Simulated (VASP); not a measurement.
Output of a VASP run:

### OSZICAR
```
...
DAV:   4    -0.422411540267E+02    0.44799E-04   -0.40443E-04   316   0.159E-01    0.679E-02
DAV:   5    -0.422408787578E+02    0.27527E-03   -0.30598E-04   296   0.166E-01    0.144E-02
DAV:   6    -0.422410911943E+02   -0.21244E-03   -0.23019E-04   296   0.149E-01    0.469E-03
DAV:   7    -0.422410954066E+02   -0.42122E-05   -0.21123E-05   300   0.506E-02    0.374E-03
DAV:   8    -0.422411019650E+02   -0.65585E-05   -0.43388E-06   308   0.257E-02    0.844E-04
DAV:   9    -0.422411015778E+02    0.38730E-06   -0.59492E-07   184   0.107E-02
   2 F= -.42241102E+02 E0= -.42241093E+02  d E =-.101778E-01
       N       E                     dE             d eps       ncg     rms          rms(c)
DAV:   1    -0.422412073909E+02   -0.10543E-03   -0.13919E-03   324   0.193E-01    0.326E-02
DAV:   2    -0.422411644994E+02    0.42891E-04   -0.87648E-05   308   0.573E-02    0.191E-02
DAV:   3    -0.422411551551E+02    0.93444E-05   -0.57288E-05   312   0.369E-02    0.479E-03
DAV:   4    -0.422411562910E+02   -0.11359E-05   -0.20021E-06   256   0.137E-02    0.424E-03
DAV:   5    -0.422411555407E+02    0.75032E-06   -0.23872E-06   288   0.185E-02
   3 F= -.42241156E+02 E0= -.42241147E+02  d E =-.102318E-01
       N       E                     dE             d eps       ncg     rms          rms(c)
DAV:   1    -0.422419372847E+02   -0.78099E-03   -0.11573E-02   320   0.638E-01    0.436E-02
DAV:   2    -0.422418687812E+02    0.68504E-04   -0.39697E-04   316   0.133E-01    0.257E-02
DAV:   3    -0.422418331137E+02    0.35667E-04   -0.16020E-04   336   0.722E-02    0.282E-03
DAV:   4    -0.422418360444E+02   -0.29307E-05   -0.10076E-05   312   0.233E-02    0.205E-03
DAV:   5    -0.422418364003E+02   -0.35588E-06   -0.93071E-07   216   0.103E-02
   4 F= -.42241836E+02 E0= -.42241832E+02  d E =-.680860E-03
       N       E                     dE             d eps       ncg     rms          rms(c)
DAV:   1    -0.422422807015E+02   -0.44466E-03   -0.11688E-02   312   0.642E-01    0.438E-02
DAV:   2    -0.422422123421E+02    0.68359E-04   -0.39994E-04   324   0.134E-01    0.258E-02
DAV:   3    -0.422421769269E+02    0.35415E-04   -0.16135E-04   336   0.719E-02    0.277E-03
DAV:   4    -0.422421795955E+02   -0.26685E-05   -0.96285E-06   312   0.218E-02    0.211E-03
DAV:   5    -0.422421799548E+02   -0.35934E-06   -0.68879E-07   192   0.890E-03
   5 F= -.42242180E+02 E0= -.42242178E+02  d E =-.102441E-02
       N       E                     dE             d eps       ncg     rms          rms(c)
DAV:   1    -0.422422442802E+02   -0.64685E-04   -0.25971E-03   312   0.302E-01    0.206E-02
DAV:   2    -0.422422307050E+02    0.13575E-04   -0.90136E-05   324   0.635E-02    0.122E-02
DAV:   3    -0.422422227974E+02    0.79076E-05   -0.35681E-05   336   0.346E-02    0.125E-03
DAV:   4    -0.422422235574E+02   -0.76000E-06   -0.20991E-06   264   0.126E-02
   6 F= -.42242224E+02 E0= -.42242222E+02  d E =-.106802E-02
       N       E                     dE             d eps       ncg     rms          rms(c)
DAV:   1    -0.422423444462E+02   -0.12165E-03   -0.36215E-03   300   0.387E-01    0.144E-02
DAV:   2    -0.422423592791E+02   -0.14833E-04   -0.16716E-04   332   0.899E-02    0.775E-03
DAV:   3    -0.422423551202E+02    0.41590E-05   -0.14903E-05   348   0.260E-02    0.264E-03
DAV:   4    -0.422423551855E+02   -0.65355E-07   -0.23270E-06   256   0.117E-02
   7 F= -.42242355E+02 E0= -.42242354E+02  d E =-.131628E-03
```

### OUTCAR
```
------------------------ aborting loop because EDIFF is reached ----------------------------------------
  FORCE on cell =-STRESS in cart. coord.  units (eV):
  Direction    XX          YY          ZZ          XY          YZ          ZX
  --------------------------------------------------------------------------------------
  Total        0.0177083      0.0177083     -0.0205474      0.0000000      0.0000000     -0.0000000
  in kB        0.2141357      0.2141357     -0.2484672      0.0000000      0.0000000     -0.0000000
  external PRESSURE =       0.0599347 kB  Pullay stress =       0.0000000 kB
  volume of cell :      132.49
      direct lattice vectors                 reciprocal lattice vectors
     2.297380302 -3.979179570  0.000000000     0.217639195 -0.125654043 -0.000000000
     2.297380302  3.979179570 -0.000000000     0.217639195  0.125654043  0.000000000
     0.000000000 -0.000000000  7.246735813    -0.000000000  0.000000000  0.137993164
 POSITION                                       TOTAL-FORCE (eV/Angst)
 -----------------------------------------------------------------------------------
      0.00000      0.00000      0.00000         0.000000     -0.000000      0.000000
      2.29738      1.32640      4.59301        -0.000000      0.000000     -0.008032
      2.29738     -1.32640      2.65372         0.000000     -0.000000      0.008032
      2.29738      1.32640      1.63580        -0.000000     -0.000000      0.012874
      2.29738     -1.32640      5.61094        -0.000000      0.000000     -0.012874
 -----------------------------------------------------------------------------------
    total drift:                                0.000000      0.000000      0.000000
  FREE ENERGIE OF THE ION-ELECTRON SYSTEM (eV)
  ---------------------------------------------------
  free  energy   TOTEN  =       -42.2423551855 eV

  energy  without entropy=      -42.2423525714  energy(sigma->0) =      -42.24235388

 reached required accuracy - stopping structural energy minimisation
```
(Selected blocks of OUTCAR.)

POSCAR:
```
Mg3Sb2
1
    2.2879578769    -3.9628594488    -0.0000000000
    2.2879578769     3.9628594488     0.0000000000
    0.0000000000    -0.0000000000     7.1396533510
Mg Sb
3 2
Direct
  1.0000000000   0.0000000000   0.0000000000
  0.3333330000   0.6666670000   0.6338675359
  0.6666670000   0.3333330000   0.3661324641
  0.3333330000   0.6666670000   0.2244621898
  0.6666670000   0.3333330000   0.7755378102
```

**Question.** Write an INCAR and KPOINTS that could have produced this output.

**Answer.** One answer among several that fit: the input of the run itself, TPSS meta-GGA, plane waves, VASP's PBE PAW potentials (set 64).

### KPOINTS
```
Automatic mesh
0
Gamma
5 5 3
0 0 0
```

### INCAR
```
SYSTEM = Mg3Sb2
PREC = Accurate
ENCUT = 520
EDIFF = 1E-6
NELM = 100
ALGO = Normal
LREAL = .FALSE.
LASPH = .TRUE.
ISMEAR = 0
SIGMA = 0.05
METAGGA = TPSS
LMIXTAU = .TRUE.
LMAXMIX = 4
LWAVE = .FALSE.
LCHARG = .FALSE.
IBRION = 2
ISIF = 3
NSW = 60
EDIFFG = -0.02
```

POTCAR, in this order: Mg Sb (PBE.64 set). Program: vasp_std.

Energy and stress use the plane-wave basis of the starting cell.

The compound is Mg3Sb2 in the a-la2o3 structure. This run relaxes it. Symmetry was kept, so distortions that lower it aren't found. The start is the result of an earlier pass.
